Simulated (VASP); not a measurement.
Level of theory: PBE GGA, VASP's PBE PAW potentials (set 64) (plane waves; VASP).

The input files of a VASP run:

File POSCAR:
```
TaRh3
1
    3.8697800000     0.0000000000     0.0000000000
    0.0000000000     3.8697800000     0.0000000000
    0.0000000000     0.0000000000     3.8697800000
Ta Rh
1 3
Direct
  0.0000000000   0.0000000000   0.0000000000
  0.0000000000   0.5000000000   0.5000000000
  0.5000000000   0.0000000000   0.5000000000
  0.5000000000   0.5000000000   0.0000000000
```

INCAR:
```
SYSTEM = TaRh3
PREC = Accurate
ENCUT = 350
EDIFF = 1E-6
NELM = 100
ALGO = Normal
LREAL = .FALSE.
LASPH = .TRUE.
ISMEAR = 1
SIGMA = 0.1
GGA = PE
LMAXMIX = 6
LWAVE = .FALSE.
LCHARG = .FALSE.
ISIF = 2
```

KPOINTS:
```
K-points
0
gamma
7 7 7
0 0 0
```

POTCAR, in this order: Ta_pv Rh_pv (PBE.64 set). Program: vasp_std.

Q: Estimate the energy per atom (σ→0), pressure.

A: 
* **energy per atom (σ→0)**: -867.9 kJ/mol-atom
* **pressure**: 3.14 GPa

### OSZICAR
```
...
DAV:   7    -0.360810600929E+02    0.19874E+00   -0.18994E+00  1561   0.589E+00    0.302E+00
DAV:   8    -0.359889974217E+02    0.92063E-01   -0.50290E-01  1693   0.391E+00    0.128E+00
DAV:   9    -0.359820599490E+02    0.69375E-02   -0.20178E-02  1435   0.113E+00    0.127E-01
DAV:  10    -0.359820951749E+02   -0.35226E-04   -0.41765E-04  1551   0.135E-01    0.655E-02
DAV:  11    -0.359821118477E+02   -0.16673E-04   -0.61172E-05  1484   0.524E-02    0.156E-02
DAV:  12    -0.359821079846E+02    0.38630E-05   -0.74294E-06  1348   0.199E-02    0.781E-03
DAV:  13    -0.359821069893E+02    0.99536E-06   -0.46442E-07   707   0.558E-03
   1 F= -.35982107E+02 E0= -.35981034E+02  d E =-.321937E-02
```

The structure comes from a computed database's TaRh3 entry (Pm-3m); how it stands against other phases isn't given here. The cell was not relaxed at this level. The run is one of a series of settings (ENCUT = 350 against the base run), some of them coarse on purpose.
